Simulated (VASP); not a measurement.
Wanted: the native input for a VASP 6.6.1 run.

- Task: single point
- Functional: PBE
- Potentials or basis: VASP PAW PBE potentials, release 64 (Au, N, O)
- Cutoff: 520 eV
- k mesh: 1 × 3 × 1
- Occupations: fermi-dirac, width 0.15 eV
- Spin: no spin polarisation
- Dipole correction: no
- Further INCAR settings: LREAL = Auto; ALGO = Normal; EDIFF = 1e-07; NBANDS = 120

The structure of Au18NO lies in POSCAR:

```
Au18NO
1.0
   12.2400000000      0.0000000000      0.0000000000
    0.0000000000      5.7699910000      0.0000000000
    0.0000000000      0.0000000000     15.8849960000
Au N O
18 1 1
Direct
    0.0000000000      0.0000000000      0.0629524867
    0.3333333333      0.0000000000      0.0629524867
    0.6666666667      0.0000000000      0.0629524867
    0.0000000000      0.5000007799      0.0629524867
    0.3333333333      0.5000007799      0.0629524867
    0.6666666667      0.5000007799      0.0629524867
    0.1667810458      0.2502083625      0.1588417145
    0.4999754902      0.2466901595      0.1722631847
    0.8331944444      0.2499657278      0.1585710188
    0.1675081699      0.7477827955      0.1598111828
    0.4999754902      0.7471588777      0.1716147741
    0.8324918301      0.7481294165      0.1595530776
   -0.0000490196     -0.0018370913      0.2487945228
    0.3413235294     -0.0041594519      0.2476613781
    0.6591993464     -0.0040381345      0.2474725206
   -0.0000898693      0.5002087525      0.2483160839
    0.3226307190      0.4994288553      0.2529053202
    0.6775490196      0.4996541589      0.2529934537
    0.5156535948      0.2052689510      0.8639158612
    0.5295098039      0.1353901592      0.9287883988
```

The input as run:

INCAR

```
SYSTEM = Au18NO
PREC     = Accurate       ! precision mode
ENCUT    = 520            ! plane-wave cutoff, eV
EDIFF    = 1E-7           ! SCF threshold, eV
ISMEAR   = -1             ! smearing method
SIGMA    = 0.15           ! smearing width, eV
LREAL    = Auto         
LASPH    = .TRUE.         ! aspherical terms in the spheres
NELM     = 80             ! most SCF steps
ALGO     = Normal         ! electronic algorithm
ISIF     = 2              ! what is computed and relaxed
LWAVE    = .FALSE.        ! write WAVECAR
LCHARG   = .FALSE.        ! write CHGCAR
GGA      = PE             ! functional
NBANDS   = 120            ! bands
```

KPOINTS

```
Automatic mesh
0
G
  1 3 1
  0 0 0
```

Potentials or basis: VASP PAW PBE potentials, release 64 (Au, N, O).

Command:

```console
$ cat potpaw_PBE.64/Au/POTCAR potpaw_PBE.64/N/POTCAR potpaw_PBE.64/O/POTCAR > POTCAR
$ mpirun -np 1 vasp_std > vasp.out
```

It gave:

| Quantity | Value |
| --- | --- |
| Largest force | 4.421 eV/Å |
| Band gap on the k mesh | zero (an odd number of electrons rules out a gap without spin polarisation) |

Caveat: the k points lie up to 0.51 Å⁻¹ apart, too coarse for converged energies and pressures of a metal; the standard files for N, O and F lose accuracy on very short bonds; spin-orbit coupling is left out, which moves the levels of the heavy elements; an odd number of electrons without spin polarisation forces a metal; a magnetic or distorted state may lie lower.

Wall time 44 min on 1 thread of Intel Xeon 8259CL, on a shared host, peak memory 1.1 GiB.
